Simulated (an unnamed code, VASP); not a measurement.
## Hf (dimer Hf chain) in two plane-wave programs

Wanted: the spread between two codes on one cell, functional and k mesh. The structure shown is the end of the unnamed-code relaxation below.

Main program and level: unnamed code; plane waves, with VASP 6.6.1 beside it; PBE, RPBE and LDA.

### 1. The structure

The cell holds 2 atoms: 2 Hf. Its edges and angles: a = 7.500 Å, b = 7.500 Å, c = 5.310 Å, α = 90.0°, β = 90.0°, γ = 90.0°. Vacuum lies along a and b. The structure's axis is c.

### 2. The unnamed code: relaxation, PBE

The unnamed code runs on its default PAW (the set named soft_2) files.

This run makes the geometry at which the two programs are then compared.

Input file input.yaml:

```yaml
crystal:
  lattice:
    - [7.5, 0.0, 0.0]
    - [0.0, 7.5, 0.0]
    - [0.0, 0.0, 6.65]
  atoms:
    - { symbol: Hf, position: [0.5, 0.5, 0.0] }
    - { symbol: Hf, position: [0.5, 0.5, 0.45] }
kpoints:
  mp_grid: { grid: [1, 1, 13] }
scf:
  occupations: { method: fermi_dirac, width: 0.05 }
hamiltonian:
  xc: pbe
relax:
  cell: { fix: [a, b, alpha, beta, gamma] }
  max_steps: 60
```

Started as:

```sh
$ dft run input.yaml --threads 4 --pin off --max-ram 8192MiB --backend cpu --events-out ev --progress --plain --runs-dir out
```

Numbers of over 12 decimals in the logs are rounded to 6 here.

The log of the run:

```text
Engine: dft, aarch64-unknown-linux-gnu
Pseudopotentials: kind: paw
Pseudopotential: Hf, paw, valence charge 26, recommended cutoff 420 eV (normal), Hf.paw
Functional definition: PBE
  parameter kappa = 0.804
  parameter beta = 0.066725
  exchange = pbe_x(kappa = kappa, mu = beta*pi^2/3)
  correlation = pbe_c(beta = beta)
Crystal: 2 atoms, lattice volume = 374.062 Å³
Basis set: ecut = 420 eV, 7343 PW (Γ), exchange–correlation on 108×108×90 points (8 copies of the dense FFT grid, shifted against one another)
Bands: 32, of which v1, the nominal top of the filled ones, is band 26 counted from 1 (25 counted from 0)
Symmetry: 16 space group operations
Space group: P4/mmm (ITA 123), of the structure as read, at distance tolerance 7.2e-5 Å
k-points: 7 of 13
Non-local potential: Hf, projectors of the file, l = 0: 3, l = 1: 2, l = 2: 2, l = 3: 3
PAW form: soft (Blöchl's): semilocal exchange-correlation on the pseudo side does not see the compensation charge
PAW one-centre angular grid: Hf, 590 points (default); XC on 64 Gauss nodes
Initial density: superposition of atomic densities (neutral atoms: chi_scale 0, normalization atom), corrected by the library's trained network
Initial wavefunctions: pseudopotential atomic-orbital guess
Functional: x = pbe(κ = 0.804, μ = 0.219515), c = pbe(β = 0.066725)
SCF iter   1: F=—  HF=-31432.777131 eV  |F-HF|=—  |Δ(HF+E_count)|=         —  Δρ=3.36e-3  dr2=2.72e-2  ethr=1.77e-3  ⟨swp⟩=6.0  Hψ=785  notcnv=0
preconditioner: auto → LDOS  [metal: Δε(μ)=0.027 eV  Ē_g=11.317 eV  σ=0.050 eV  W_gap=0.13  n_scr=48 (ndim 8)  ℏωp=11.5 eV  f_vac=0.646  D(μ)=10.92/eV (n_scr^D=80)  β→1.0]
SCF iter   2: F=—  HF=-31432.778242 eV  |F-HF|=—  |Δ(HF+E_count)|=   1.11e-3  Δρ=1.18e-3  dr2=6.83e-3  ethr=5.23e-5  ⟨swp⟩=2.4  Hψ=508  notcnv=0
SCF iter   3: F=—  HF=-31432.777614 eV  |F-HF|=—  |Δ(HF+E_count)|=   6.28e-4  Δρ=6.54e-4  dr2=3.90e-3  ethr=1.31e-5  ⟨swp⟩=2.0  Hψ=447  notcnv=0
SCF iter   4: F=—  HF=-31432.776569 eV  |F-HF|=—  |Δ(HF+E_count)|=   1.04e-3  Δρ=2.74e-4  dr2=5.69e-4  ethr=7.51e-6  ⟨swp⟩=2.0  Hψ=359  notcnv=0
SCF iter   5: F=—  HF=-31432.776580 eV  |F-HF|=—  |Δ(HF+E_count)|=   1.11e-5  Δρ=9.58e-5  dr2=1.26e-4  ethr=1.09e-6  ⟨swp⟩=2.0  Hψ=376  notcnv=0
SCF iter   6: F=—  HF=-31432.776563 eV  |F-HF|=—  |Δ(HF+E_count)|=   1.71e-5  Δρ=5.31e-5  dr2=3.50e-5  ethr=2.42e-7  ⟨swp⟩=2.0  Hψ=411  notcnv=0
SCF iter   7: F=—  HF=-31432.776372 eV  |F-HF|=—  |Δ(HF+E_count)|=   1.91e-4  Δρ=2.22e-5  dr2=3.10e-6  ethr=6.73e-8  ⟨swp⟩=2.0  Hψ=350  notcnv=0
SCF iter   8: F=—  HF=-31432.776375 eV  |F-HF|=—  |Δ(HF+E_count)|=   3.30e-6  Δρ=8.64e-6  dr2=3.72e-7  ethr=5.96e-9  ⟨swp⟩=2.0  Hψ=392  notcnv=0
SCF iter   9: F=-31432.776375 eV  HF=-31432.776375 eV  |F-HF|=4.17e-9  |Δ(HF+E_count)|=   8.71e-8  Δρ=2.59e-6  dr2=2.26e-8  ethr=1.92e-10  ⟨swp⟩=5.0  Hψ=813  notcnv=0
SCF 1 converged in 9 iterations: F = -31432.776375 eV  dr2 = 2.26e-8
  greatest PAW one-centre occupation: 0.999 electrons in one spin orbital (limit 2), on the Hf atom at site 1 (counted from 0), in its partial waves of l = 0
relax step   1: F+E_penalty+E_count = -31432.77637546 eV  Δ(F+E_penalty+E_count) = +0.000e0 eV  max|allowed force component| = 9.945e-1 eV/Å  Δτ_max = 0.0000 Å  P = -1.529 GPa  Ω = 374.062 Å³  fix = [a, b, alpha, beta, gamma]  reactions: a -0.302, b -0.302 GPa  (9 SCF iters, dr2 threshold 1.00e-7 eV, accepted)
[...]
relax step   9: F+E_penalty+E_count = -31434.47222769 eV  Δ(F+E_penalty+E_count) = -1.086e-2 eV  max|allowed force component| = 1.812e-2 eV/Å  Δτ_max = 0.0139 Å  P = -0.213 GPa  Ω = 298.390 Å³  energy of the carried Pulay correction = +2.954e-3 eV  fix = [a, b, alpha, beta, gamma]  reactions: a -0.334, b -0.334 GPa  (6 SCF iters, dr2 threshold 2.00e-7 eV, accepted)
[...]
relax step  10: F+E_penalty+E_count = -31434.47225904 eV  Δ(F+E_penalty+E_count) = -3.135e-5 eV  max|allowed force component| = 1.774e-2 eV/Å  Δτ_max = 0.0033 Å  P = -0.218 GPa  Ω = 298.726 Å³  energy of the carried Pulay correction = +2.940e-3 eV  fix = [a, b, alpha, beta, gamma]  reactions: a -0.333, b -0.333 GPa  (6 SCF iters, dr2 threshold 2.05e-8 eV, accepted)
[...]
relax step  11: F+E_penalty+E_count = -31434.47227447 eV  Δ(F+E_penalty+E_count) = -1.542e-5 eV  max|allowed force component| = 2.319e-4 eV/Å  Δτ_max = 0.0011 Å  P = -0.222 GPa  Ω = 298.699 Å³  energy of the carried Pulay correction = +2.941e-3 eV  fix = [a, b, alpha, beta, gamma]  reactions: a -0.333, b -0.333 GPa  (5 SCF iters, dr2 threshold 1.97e-8 eV, accepted)
[...]
relax step  12: F+E_penalty+E_count = -31434.47011996 eV  Δ(F+E_penalty+E_count) = +2.155e-3 eV  max|allowed force component| = 4.757e-3 eV/Å  Δτ_max = 0.0000 Å  P = -0.224 GPa  Ω = 298.699 Å³  fix = [a, b, alpha, beta, gamma]  reactions: a -0.336, b -0.336 GPa  stress off target by 4.59e-4 GPa on what of the cell is left free  SCF on the basis re-selected at this cell (its energy is not comparable with the rows above)  (7 SCF iters)
basis re-selected at this cell: Δ(F+E_penalty+E_count) = +2.155e-3 eV, ΔP = -0.002 GPa vs the last step (what re-selecting the basis moved, of the pressure what is left beyond the Pulay correction that the steps carried, after the strain that the cell walked since its last selection, with what the two solves' SCF thresholds leave and, on support functions, any second-order correction that the steps lacked; it is no measure of the basis error at this ecutwfc). The dense FFT grid was sized anew with the basis: this SCF ran on 54×54×36 points, the steps before it on 54×54×45, so part of this shift can come from that change (see relax.cell in the input reference). [rest of the remark cut]
SCF converged after 7 iterations
Free energy (F): -31434.470120 eV
Harris-Foulkes:  -31434.470120 eV  (|F-HF|=1.46e-11)
Internal energy: -31434.460233 eV  (E = F + TS)
E sigma→0 (E₀):  -31434.465177 eV
Entropy (-TS):   -0.009887 eV (-4.943 meV/atom)
Fermi energy:    0.287035 eV
--- Per-component energies (eV) ---
  E_band       = -965.290081
  E_kinetic    = 851.640412
  E_local      = -23515.371349  (includes V_loc(G=0)·N_el)
  E_nonlocal   = -2489.096280
  E_hartree    = 10934.729872
  E_xc         = -595.664241
  E_vxc        = -526.076776  (∫ρ·V_xc dr)
  E_paw        = -13855.294919  (= ΣΔE_a)
  E_vpaw       = 2844.153930  (= ΣTr[D̂ρ^β])
  E_aug_tail   = -0.000003  (compensation charges beyond the density's cutoff)
  E_ewald      = -2765.403725
  E_smearing   = -0.009887  (= −TS)
  E_closure    = -0.000000  (closes the sum)
  Σ components = -31434.470120   (vs F -31434.470120, Δ=0.00e0)
--- Forces (eV/Å), atoms counted from 1 ---
  atom   1  Hf     0.00000000    -0.00000000    -0.00475681
  atom   2  Hf     0.00000000    -0.00000000     0.00475681
  max |Σ_I F_I| component: 4.04e-28 eV/Å
--- Stress (GPa, compression-positive) ---
       -0.336123       0.000000       0.000000
        0.000000      -0.336123       0.000000
        0.000000       0.000000      -0.000459
  P = ⅓ Tr σ = -0.2242 GPa (-2.242 kbar)
--- Relaxed structure (11 steps of the walk, 10 accepted, 1 SCFs on fresh bases) ---
  F+E_penalty+E_count = -31434.47011996 eV   max|allowed force component| = 4.757e-3 eV/Å   (the final SCF, on the basis selected at the relaxed cell)
  cell:  # Å, volume = 298.6990 Å³
    - [7.5, 0.0, 0.0]
    - [0.0, 7.5, 0.0]
    - [0.0, 0.0, 5.310204]
  atoms:
    - { symbol: Hf, position: [0.5, 0.5, 0.000307581] }
    - { symbol: Hf, position: [0.5, 0.5, 0.449692] }
```

The job ended after 18 s (4 threads of Arm Neoverse V1, shared host).

### 3. VASP: single point, PBE

The same cell, functional, mesh and smearing now go to VASP, with its own data sets.

Lines of VASP's logs that name or quote its potential files are left out.

Input file INCAR:

```
SYSTEM = Hf
PREC = Accurate
ENCUT = 500
EDIFF = 1E-06
NELM = 120
ISMEAR = -1
SIGMA = 0.05
LREAL = .FALSE.
ALGO = Normal
GGA = PE
NBANDS = 16
LASPH = .TRUE.
LORBIT = 11
LWAVE = .FALSE.
LCHARG = .FALSE.
ISIF = 2
GGA_COMPAT = .FALSE.
EFERMI = MIDGAP
KPAR = 2
```

Input file POSCAR:

```
Hf
1.0
    7.5000000000      0.0000000000      0.0000000000
    0.0000000000      7.5000000000      0.0000000000
    0.0000000000      0.0000000000      5.3102036110
Hf
2
Direct
    0.5000000000      0.5000000000      0.0003075812
    0.5000000000      0.5000000000      0.4496924188
```

Input file KPOINTS:

```
Automatic mesh
0
Gamma
1 1 13
0 0 0
```

Potentials, in the order of the species: Hf_pv (PBE family, release 64).

Started as:

```sh
$ mpirun -np 2 vasp_std
```

The log of the run:

```text
[banner, memory and clock lines left out]
running    2 mpi-ranks, on    1 nodes
 distrk:  each k-point on    1 cores,    2 groups
 distr:  one band on    1 cores,    1 groups

 POSCAR found type information on POSCAR Hf
 POSCAR found :  1 types and       2 ions
 LDA part: xc-table for (Slater+PW92), standard interpolation
 POSCAR, INCAR and KPOINTS ok, starting setup
 FFT: planning ... GRIDC
 FFT: planning ... GRID_SOFT
 FFT: planning ... GRID
 WAVECAR not read
 entering main loop
       N       E                     dE             d eps       ncg     rms          rms(c)
DAV:   1     0.342240610888E+02    0.34224E+02   -0.98570E+03   304   0.865E+02
DAV:   2    -0.712591882405E+01   -0.41350E+02   -0.39199E+02   336   0.134E+02
DAV:   3    -0.129906012375E+02   -0.58647E+01   -0.57876E+01   288   0.297E+01
DAV:   4    -0.131599255407E+02   -0.16932E+00   -0.16806E+00   352   0.554E+00
DAV:   5    -0.131645384724E+02   -0.46129E-02   -0.46117E-02   352   0.766E-01    0.317E+01
DAV:   6    -0.119476178771E+02    0.12169E+01   -0.15118E+00   296   0.691E+00    0.152E+01
DAV:   7    -0.115969915667E+02    0.35063E+00   -0.87236E-01   312   0.496E+00    0.276E+00
DAV:   8    -0.115945923851E+02    0.23992E-02   -0.91074E-02   288   0.168E+00    0.137E+00
DAV:   9    -0.115984554421E+02   -0.38631E-02   -0.11719E-02   368   0.474E-01    0.525E-01
DAV:  10    -0.115994087260E+02   -0.95328E-03   -0.40232E-03   320   0.314E-01    0.140E-01
DAV:  11    -0.115997865002E+02   -0.37777E-03   -0.89840E-04   336   0.129E-01    0.399E-02
DAV:  12    -0.116002741454E+02   -0.48765E-03   -0.29248E-04   320   0.650E-02    0.240E-02
DAV:  13    -0.116005265901E+02   -0.25244E-03   -0.14692E-04   336   0.516E-02    0.191E-02
DAV:  14    -0.116005738328E+02   -0.47243E-04   -0.24323E-05   320   0.192E-02    0.120E-02
DAV:  15    -0.116005904005E+02   -0.16568E-04   -0.15175E-05   336   0.148E-02    0.185E-03
DAV:  16    -0.116005928416E+02   -0.24411E-05   -0.23340E-06   352   0.675E-03    0.213E-03
DAV:  17    -0.116005934921E+02   -0.65048E-06   -0.76035E-07   288   0.381E-03
   1 F= -.11600593E+02 E0= -.11595425E+02  d E =-.103365E-01
```

OUTCAR, selected parts (step 3):

```text
ion  position               nearest neighbor table
   1  0.500  0.500  0.000-   2 2.39   2 2.92
   2  0.500  0.500  0.450-   1 2.39   1 2.92

  LATTYP: Found a simple tetragonal cell.
 ALAT       =     7.5000000000
 C/A-ratio  =     0.7080271481

 Subroutine GETGRP returns: Found 16 space group operations
 (whereof  8 operations were pure point group operations)

The static configuration has the point symmetry C_4v.
 The point group associated with its full space group is D_4h.

 Found      7 irreducible k-points:

   k-points           NKPTS =      7   k-points in BZ     NKDIM =      7   number of bands    NBANDS=     16

   dimension x,y,z NGX =    56 NGY =   56 NGZ =   40
   dimension x,y,z NGXF=   112 NGYF=  112 NGZF=   80

   ENCUT  =  500.0 eV  36.75 Ry    6.06 a.u.  13.67 13.67  9.68*2*pi/ulx,y,z

   NELECT =      20.0000    total number of electrons

 k-points in reciprocal lattice and weights: Automatic mesh
   0.00000000  0.00000000  0.00000000       0.077
   0.00000000  0.00000000  0.07692308       0.154
   0.00000000  0.00000000  0.15384615       0.154
   0.00000000  0.00000000  0.23076923       0.154
   0.00000000  0.00000000  0.30769231       0.154
   0.00000000  0.00000000  0.38461538       0.154
   0.00000000  0.00000000  0.46153846       0.154

 average (electrostatic) potential at core
       1 -44.8148       2 -44.8148

 E-fermi :  -1.9630

 k-point     1 :       0.0000    0.0000    0.0000
  band No.  band energies     occupation
    ...
      6     -31.4028      2.00000
      7      -5.5151      2.00000
      8      -3.1382      2.00000
      9      -3.1382      2.00000
     10      -2.7827      2.00000
     11      -1.8130      0.09501
     12      -1.6910      0.00865
     13      -0.6700      0.00000
     14      -0.6700      0.00000
     15      -0.3087      0.00000
    ...

 k-point     2 :       0.0000    0.0000    0.0769
  band No.  band energies     occupation
    ...
      6     -31.4261      2.00000
      7      -5.4435      2.00000
      8      -3.0997      2.00000
      9      -3.0997      2.00000
     10      -2.7339      2.00000
     11      -1.7924      0.06393
     12      -1.6715      0.00586
     13      -0.6746      0.00000
     14      -0.6746      0.00000
     15      -0.4722      0.00000
    ...

 k-point     3 :       0.0000    0.0000    0.1538
  band No.  band energies     occupation
    ...
      6     -31.4924      2.00000
      7      -5.2358      2.00000
      8      -2.9865      2.00000
      9      -2.9865      2.00000
     10      -2.5913      1.99999
     11      -1.7316      0.01936
     12      -1.6141      0.00186
     13      -0.8448      0.00000
     14      -0.6938      0.00000
     15      -0.6938      0.00000
    ...

  Total       -0.6342478     -0.6342478     -0.4306300      0.0000000      0.0000000      0.0000000
  in kB       -3.4020119     -3.4020119     -2.3098359      0.0000000      0.0000000      0.0000000
  external PRESSURE =      -3.0379532 kB  Pullay stress =       0.0000000 kB

  energy-cutoff  :      500.00
  volume of cell :      298.70
      direct lattice vectors                 reciprocal lattice vectors
     7.500000000  0.000000000  0.000000000     0.133333333  0.000000000  0.000000000
     0.000000000  7.500000000  0.000000000     0.000000000  0.133333333  0.000000000
     0.000000000  0.000000000  5.310203611     0.000000000  0.000000000  0.188316696

 POSITION                                       TOTAL-FORCE (eV/Angst)
 -----------------------------------------------------------------------------------
      3.75000      3.75000      0.00163         0.000000     -0.000000      0.157802
      3.75000      3.75000      2.38796         0.000000      0.000000     -0.157802
 -----------------------------------------------------------------------------------
    total drift:                                0.000000     -0.000000     -0.000000

  FREE ENERGIE OF THE ION-ELECTRON SYSTEM (eV)
  ---------------------------------------------------
  free  energy   TOTEN  =       -11.6005934921 eV

  energy  without entropy=      -11.5902569578  energy(sigma->0) =      -11.59542522

 total charge
# of ion       s       p       d       tot
------------------------------------------
    1        0.432   6.085   1.752   8.269
    2        0.432   6.085   1.752   8.269
--------------------------------------------------
tot          0.863  12.170   3.505  16.538

[... 3 further parts left out ...]
```

### 4. Side by side

Known differences besides the potentials themselves: the data sets hold 52 valence electrons in the unnamed code (on its default PAW (the set named soft_2) files) and 20 in VASP; the cutoff is 420 eV in the unnamed code and 500 eV in VASP; the unnamed code's pressure holds a Pulay correction, VASP's none. Total energies have different zeros and are not compared.

The two programs side by side:

| quantity | unnamed code | VASP | difference |
| --- | --- | --- | --- |
| pressure (GPa) | -0.22 | -0.30 | +0.08 |
| gap on the k mesh (eV) | 0.321 | 0.315 | +0.005 |

Forces (eV/Å; atoms numbered as in POSCAR):

| atom | unnamed code x, y, z | VASP x, y, z |
| --- | --- | --- |
| Hf1 | 0.000, 0.000, -0.005 | 0.000, 0.000, 0.158 |
| Hf2 | 0.000, 0.000, 0.005 | 0.000, 0.000, -0.158 |

The forces differ by 94 meV/Å r.m.s., where the r.m.s. force is 0.003 eV/Å in the unnamed code and 0.091 eV/Å in VASP: the atoms lie near their places of rest in the unnamed code, so a percentage would say little (all taken over all components). A gap on the mesh is an upper bound, since the band edges may lie between its points; neither run holds spin-orbit coupling, which can move the band edges of a compound of Hf.

### 5. The unnamed code: relaxation, RPBE

This run makes the geometry at which the two programs are then compared. The cell compared in this pair holds 302.68 Å³, against 298.70 Å³ for the pair before.

The structure compared here is the end of the unnamed-code relaxation.

input.yaml, the sections that differ from step 2:

```yaml
crystal:
  lattice:
    - [7.5, 0.0, 0.0]
    - [0.0, 7.5, 0.0]
    - [0.0, 0.0, 6.65]
  atoms:
    - { symbol: Hf, position: [0.5, 0.5, 0.0], spin: 1.0 }
    - { symbol: Hf, position: [0.5, 0.5, 0.45], spin: 1.0 }
magnetization:
  spin_polarized: true
hamiltonian:
  xc: rpbe
# kpoints, scf, relax: as in step 2
```

Started as:

```sh
$ dft run input.yaml --threads 4 --pin off --max-ram 8192MiB --backend cpu --events-out ev --progress --plain --runs-dir out
```

The log of the run:

```text
[...]
Crystal: 2 atoms, lattice volume = 374.062 Å³
Basis set: ecut = 420 eV, 7343 PW (Γ), exchange–correlation on 108×108×90 points (8 copies of the dense FFT grid, shifted against one another)
Bands: 33, of which v1, the nominal top of the filled ones, is band 26 counted from 1 (25 counted from 0)
Symmetry: 16 space group operations
[...]
0.000000      -0.310149       0.000000
        0.000000       0.000000       0.000476
  P = ⅓ Tr σ = -0.2066 GPa (-2.066 kbar)
--- Relaxed structure (9 steps of the walk, 8 accepted, 1 SCFs on fresh bases) ---
[...]
cell:  # Å, volume = 302.6838 Å³
    - [7.5, 0.0, 0.0]
    - [0.0, 7.5, 0.0]
    - [0.0, 0.0, 5.381045]
  atoms:
    - { symbol: Hf, position: [0.5, 0.5, 0.00213533] }
    - { symbol: Hf, position: [0.5, 0.5, 0.447865] }
[key lines of the parts left out:]
SCF converged after 8 iterations
Magnetization: 0.0000 μB (26.0000 up, 26.0000 down)
Free energy (F): -31459.788380 eV
Fermi energy:    0.360875 eV
```

The job ended after 89 s (4 threads of Arm Neoverse V1, shared host).

(Part 1 of 2 ends here.)

[Lines on the potential files, build, host, timing and source positions are cut from VASP's logs without a mark.]

[Logs are printed without paths, hosts, clocks, repeated set-up lines and the standing remarks that a program may print on its own settings, such as how far it seeks lower states.]

[Hosts, paths, dates, database ids (printed as entryN), source tags and the programs' standing remarks are cut or masked in the printed files.]

[VASP runs that did not converge can be left out without a line of their own.]
